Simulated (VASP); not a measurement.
All values below come from PBE GGA, VASP's PBE PAW potentials (set 64) (plane waves; VASP).

The input files of a VASP run:

### KPOINTS
```
Automatic
0
G
  9 6 1
```

**POSCAR**
```
NbC(110) slab
1
    3.1696792335     0.0000000000     0.0000000000
    0.0000000000     4.4826038027    -0.0000000000
   -0.0000000000    -0.0000000000    24.5513333431
Nb C
6 6
Direct
  0.0000000000   0.0000000000   0.3386200000
  0.5000000000   0.5000000000   0.4031720000
  0.0000000000   0.0000000000   0.4677240000
  0.5000000000   0.5000000000   0.5322760000
  0.0000000000   0.0000000000   0.5968280000
  0.5000000000   0.5000000000   0.6613800000
  0.5000000000   0.0000000000   0.4031720000
  0.0000000000   0.5000000000   0.3386200000
  0.5000000000   0.0000000000   0.5322760000
  0.0000000000   0.5000000000   0.4677240000
  0.5000000000   0.0000000000   0.6613800000
  0.0000000000   0.5000000000   0.5968280000
```

INCAR:
```
ISIF = 2
SYSTEM = NbC(110) slab
ALGO = Normal
SIGMA = 0.1   # width (eV)
DIPOL = 0.5 0.5 0.5
IBRION = 2   # conjugate gradients
LCHARG = .FALSE.
LMAXMIX = 4
NSW = 50
PREC = Normal
LDIPOL = .TRUE.
NELMIN = 4
GGA = PE   # PBE
EDIFFG = -0.03   # ionic stop
ISMEAR = 1
ENCUT = 450   # plane-wave cut-off (eV)
EDIFF = 1E-5   # SCF stop (eV)
LWAVE = .TRUE.
LASPH = .TRUE.   # aspherical one-centre terms
IDIPOL = 3
LREAL = .FALSE.   # projection in real space or not
NELM = 100   # most electronic steps
```

POTCAR, in this order: Nb_sv C (PBE.64 set). Program: vasp_std.

Output

OSZICAR:
```
...
DAV:  15    -0.117175249508E+03   -0.62555E-03   -0.15053E-03  3656   0.203E-01    0.399E-02
DAV:  16    -0.117175780124E+03   -0.53062E-03   -0.65553E-04  3288   0.962E-02    0.261E-02
DAV:  17    -0.117176341830E+03   -0.56171E-03   -0.19117E-04  2688   0.450E-02    0.145E-02
DAV:  18    -0.117176663764E+03   -0.32193E-03   -0.73130E-05  2200   0.311E-02    0.108E-02
DAV:  19    -0.117176819355E+03   -0.15559E-03   -0.24367E-05  2128   0.217E-02    0.644E-03
DAV:  20    -0.117176844858E+03   -0.25503E-04   -0.10749E-05  1984   0.137E-02    0.399E-03
DAV:  21    -0.117176895164E+03   -0.50306E-04   -0.15973E-05  2032   0.114E-02    0.617E-03
DAV:  22    -0.117176923163E+03   -0.28000E-04   -0.42967E-06  1944   0.862E-03    0.305E-03
DAV:  23    -0.117176963000E+03   -0.39837E-04   -0.23281E-06  1848   0.670E-03    0.242E-03
DAV:  24    -0.117177005857E+03   -0.42857E-04   -0.51145E-06  1864   0.563E-03    0.220E-03
DAV:  25    -0.117177015344E+03   -0.94864E-05   -0.10865E-06  1792   0.472E-03
   1 F= -.11717702E+03 E0= -.11717672E+03  d E =-.117177E+03
       N       E                     dE             d eps       ncg     rms          rms(c)
DAV:   1    -0.115894665124E+03    0.12823E+01   -0.28411E+02  2729   0.985E+01    0.453E+00
DAV:   2    -0.117981472409E+03   -0.20868E+01   -0.22023E+01  3024   0.249E+01    0.219E+00
DAV:   3    -0.118002744291E+03   -0.21272E-01   -0.12962E+00  4056   0.593E+00    0.133E+00
DAV:   4    -0.118010935554E+03   -0.81913E-02   -0.42491E-01  3720   0.376E+00    0.110E+00
DAV:   5    -0.117987023665E+03    0.23912E-01   -0.20274E-01  3688   0.210E+00    0.414E-01
DAV:   6    -0.117988869864E+03   -0.18462E-02   -0.20262E-02  3176   0.899E-01    0.144E-01
DAV:   7    -0.117988688578E+03    0.18129E-03   -0.38279E-03  3907   0.341E-01    0.954E-02
DAV:   8    -0.117988689761E+03   -0.11824E-05   -0.91227E-04  3456   0.185E-01    0.308E-02
DAV:   9    -0.117988702525E+03   -0.12765E-04   -0.19139E-04  3371   0.704E-02    0.126E-02
DAV:  10    -0.117988711901E+03   -0.93762E-05   -0.23339E-05  2136   0.283E-02
   2 F= -.11798871E+03 E0= -.11798717E+03  d E =-.811697E+00
       N       E                     dE             d eps       ncg     rms          rms(c)
DAV:   1    -0.117988129223E+03    0.57330E-03   -0.19166E-01  2895   0.251E+00    0.104E-01
DAV:   2    -0.117989345540E+03   -0.12163E-02   -0.13128E-02  3304   0.598E-01    0.739E-02
DAV:   3    -0.117989315577E+03    0.29963E-04   -0.10962E-03  3905   0.171E-01    0.442E-02
DAV:   4    -0.117989305024E+03    0.10553E-04   -0.37394E-04  3448   0.111E-01    0.286E-02
DAV:   5    -0.117989299237E+03    0.57873E-05   -0.10880E-04  2736   0.565E-02    0.106E-02
DAV:   6    -0.117989300375E+03   -0.11387E-05   -0.11322E-05  1792   0.218E-02
   3 F= -.11798930E+03 E0= -.11798765E+03  d E =-.812285E+00
       N       E                     dE             d eps       ncg     rms          rms(c)
DAV:   1    -0.117965620692E+03    0.23679E-01   -0.11818E+01  2696   0.201E+01    0.616E-01
DAV:   2    -0.118031011165E+03   -0.65390E-01   -0.71075E-01  3467   0.465E+00    0.402E-01
DAV:   3    -0.118030533072E+03    0.47809E-03   -0.30507E-02  3723   0.868E-01    0.268E-01
DAV:   4    -0.118030794867E+03   -0.26179E-03   -0.72357E-03  3832   0.417E-01    0.193E-01
DAV:   5    -0.118030337403E+03    0.45746E-03   -0.54837E-03  3643   0.425E-01    0.943E-02
DAV:   6    -0.118030278933E+03    0.58470E-04   -0.14705E-03  3736   0.204E-01    0.312E-02
DAV:   7    -0.118030278093E+03    0.83997E-06   -0.18862E-04  3664   0.704E-02    0.197E-02
DAV:   8    -0.118030276129E+03    0.19640E-05   -0.23913E-05  1976   0.412E-02
   4 F= -.11803028E+03 E0= -.11802863E+03  d E =-.409758E-01
       N       E                     dE             d eps       ncg     rms          rms(c)
DAV:   1    -0.118028679305E+03    0.15988E-02   -0.63984E-01  2728   0.466E+00    0.128E-01
DAV:   2    -0.118032181065E+03   -0.35018E-02   -0.38083E-02  3424   0.108E+00    0.933E-02
DAV:   3    -0.118032169179E+03    0.11886E-04   -0.17051E-03  3827   0.211E-01    0.632E-02
DAV:   4    -0.118032185585E+03   -0.16405E-04   -0.52250E-04  3672   0.114E-01    0.495E-02
DAV:   5    -0.118032150738E+03    0.34847E-04   -0.29045E-04  3587   0.102E-01    0.193E-02
DAV:   6    -0.118032153271E+03   -0.25332E-05   -0.55765E-05  2640   0.413E-02
   5 F= -.11803215E+03 E0= -.11803056E+03  d E =-.428529E-01
       N       E                     dE             d eps       ncg     rms          rms(c)
DAV:   1    -0.118032127107E+03    0.23631E-04   -0.84324E-03  2875   0.541E-01    0.155E-02
DAV:   2    -0.118032173962E+03   -0.46855E-04   -0.51659E-04  3416   0.125E-01    0.119E-02
DAV:   3    -0.118032173189E+03    0.77294E-06   -0.19722E-05  2006   0.270E-02    0.788E-03
DAV:   4    -0.118032173715E+03   -0.52620E-06   -0.72223E-06  1632   0.204E-02
   6 F= -.11803217E+03 E0= -.11803059E+03  d E =-.428733E-01
       N       E                     dE             d eps       ncg     rms          rms(c)
DAV:   1    -0.118031344252E+03    0.82894E-03   -0.99405E-01  2681   0.522E+00    0.153E-01
DAV:   2    -0.118035597036E+03   -0.42528E-02   -0.49005E-02  3124   0.114E+00    0.122E-01
DAV:   3    -0.118035670433E+03   -0.73398E-04   -0.26688E-03  4008   0.251E-01    0.908E-02
DAV:   4    -0.118035682787E+03   -0.12353E-04   -0.74570E-04  3680   0.147E-01    0.715E-02
DAV:   5    -0.118035619162E+03    0.63624E-04   -0.52855E-04  3568   0.122E-01    0.152E-02
DAV:   6    -0.118035620294E+03   -0.11321E-05   -0.46477E-05  2672   0.378E-02
   7 F= -.11803562E+03 E0= -.11803398E+03  d E =-.344658E-02
       N       E                     dE             d eps       ncg     rms          rms(c)
DAV:   1    -0.118035570988E+03    0.48175E-04   -0.29211E-02  2770   0.896E-01    0.253E-02
DAV:   2    -0.118035698490E+03   -0.12750E-03   -0.14640E-03  3208   0.197E-01    0.220E-02
DAV:   3    -0.118035699837E+03   -0.13467E-05   -0.67873E-05  3112   0.420E-02    0.171E-02
DAV:   4    -0.118035700373E+03   -0.53545E-06   -0.17114E-05  1888   0.260E-02
   8 F= -.11803570E+03 E0= -.11803406E+03  d E =-.352666E-02
       N       E                     dE             d eps       ncg     rms          rms(c)
DAV:   1    -0.118033736483E+03    0.19634E-02   -0.48181E-01  2676   0.411E+00    0.132E-01
DAV:   2    -0.118036656928E+03   -0.29204E-02   -0.32113E-02  3265   0.969E-01    0.821E-02
DAV:   3    -0.118036633800E+03    0.23128E-04   -0.17184E-03  3720   0.218E-01    0.547E-02
DAV:   4    -0.118036628742E+03    0.50587E-05   -0.50012E-04  3624   0.125E-01    0.412E-02
DAV:   5    -0.118036612882E+03    0.15860E-04   -0.14723E-04  3184   0.784E-02    0.126E-02
DAV:   6    -0.118036614930E+03   -0.20483E-05   -0.21909E-05  2032   0.304E-02
   9 F= -.11803661E+03 E0= -.11803486E+03  d E =-.914558E-03
       N       E                     dE             d eps       ncg     rms          rms(c)
DAV:   1    -0.118036615460E+03   -0.25780E-05   -0.16994E-05  1728   0.286E-02    0.625E-03
DAV:   2    -0.118036616606E+03   -0.11454E-05   -0.43873E-06  1514   0.193E-02    0.316E-03
DAV:   3    -0.118036617320E+03   -0.71424E-06   -0.15003E-06  1483   0.842E-03    0.219E-03
DAV:   4    -0.118036618653E+03   -0.13328E-05   -0.88161E-07  1570   0.798E-03
  10 F= -.11803662E+03 E0= -.11803486E+03  d E =-.918280E-03
       N       E                     dE             d eps       ncg     rms          rms(c)
DAV:   1    -0.118036573220E+03    0.44099E-04   -0.65066E-02  2740   0.143E+00    0.433E-02
DAV:   2    -0.118036847675E+03   -0.27445E-03   -0.31895E-03  3296   0.325E-01    0.315E-02
DAV:   3    -0.118036844588E+03    0.30868E-05   -0.13229E-04  3406   0.594E-02    0.207E-02
DAV:   4    -0.118036842154E+03    0.24346E-05   -0.16158E-05  1928   0.275E-02
  11 F= -.11803684E+03 E0= -.11803511E+03  d E =-.223501E-03
```

File OUTCAR:
```
------------------------ aborting loop because EDIFF is reached ----------------------------------------
  FORCE on cell =-STRESS in cart. coord.  units (eV):
  Direction    XX          YY          ZZ          XY          YZ          ZX
  --------------------------------------------------------------------------------------
  Total        3.3041161    -11.6646429     -0.7048892      0.0000000      0.0000000      0.0000000
  in kB       15.1755740    -53.5748887     -3.2375070      0.0000000      0.0000000      0.0000000
  external PRESSURE =     -13.8789405 kB  Pullay stress =       0.0000000 kB
  volume of cell :      348.84
      direct lattice vectors                 reciprocal lattice vectors
     3.169679234  0.000000000  0.000000000     0.315489337  0.000000000  0.000000000
     0.000000000  4.482603803  0.000000000     0.000000000  0.223084628  0.000000000
     0.000000000  0.000000000 24.551333343     0.000000000  0.000000000  0.040730985
 POSITION                                       TOTAL-FORCE (eV/Angst)
 -----------------------------------------------------------------------------------
      0.00000      0.00000      8.49226         0.000000      0.000000      0.003668
      1.58484      2.24130      9.80428         0.000000      0.000000      0.019758
      0.00000      0.00000     11.45606         0.000000      0.000000     -0.004839
      1.58484      2.24130     13.09528         0.000000      0.000000      0.004839
      0.00000      0.00000     14.74705         0.000000      0.000000     -0.019758
      1.58484      2.24130     16.05908         0.000000      0.000000     -0.003668
      1.58484      0.00000      9.86730         0.000000      0.000000      0.012912
      0.00000      2.24130      8.30020         0.000000      0.000000      0.019200
      1.58484      0.00000     13.05882         0.000000      0.000000     -0.006471
      0.00000      2.24130     11.49251         0.000000      0.000000      0.006471
      1.58484      0.00000     16.25114         0.000000      0.000000     -0.019200
      0.00000      2.24130     14.68403         0.000000      0.000000     -0.012912
 -----------------------------------------------------------------------------------
    total drift:                                0.000000      0.000000      0.000000
  FREE ENERGIE OF THE ION-ELECTRON SYSTEM (eV)
  ---------------------------------------------------
  free  energy   TOTEN  =      -118.0368421537 eV

  energy  without entropy=     -118.0316517251  energy(sigma->0) =     -118.03511201

 reached required accuracy - stopping structural energy minimisation
```
(Selected blocks of OUTCAR.)

**CONTCAR**
```
NbC(110) slab
   1.00000000000000
     3.1696792335000001    0.0000000000000000    0.0000000000000000
     0.0000000000000000    4.4826038026999999    0.0000000000000000
     0.0000000000000000    0.0000000000000000   24.5513333431000014
  Nb              C
     6     6
Direct
     0.0000000000000000    0.0000000000000000    0.3458979402322619
     0.5000000000000000    0.5000000000000000    0.3993380692505445
     0.0000000000000000    0.0000000000000000    0.4666164663662206
     0.5000000000000000    0.5000000000000000    0.5333835336337794
     0.0000000000000000    0.0000000000000000    0.6006619307494553
     0.5000000000000000    0.5000000000000000    0.6541020597677383
     0.5000000000000000    0.0000000000000000    0.4019049055686951
     0.0000000000000000    0.5000000000000000    0.3380751874908990
     0.5000000000000000    0.0000000000000000    0.5318987003173239
     0.0000000000000000    0.5000000000000000    0.4681012996826761
     0.5000000000000000    0.0000000000000000    0.6619248125091007
     0.0000000000000000    0.5000000000000000    0.5980950944313049
```

At this cut-off the stress carries a Pulay error, which pulls relaxed volumes low.

The cell is a thin slab with vacuum, built from NbC (rock salt): (110) face.
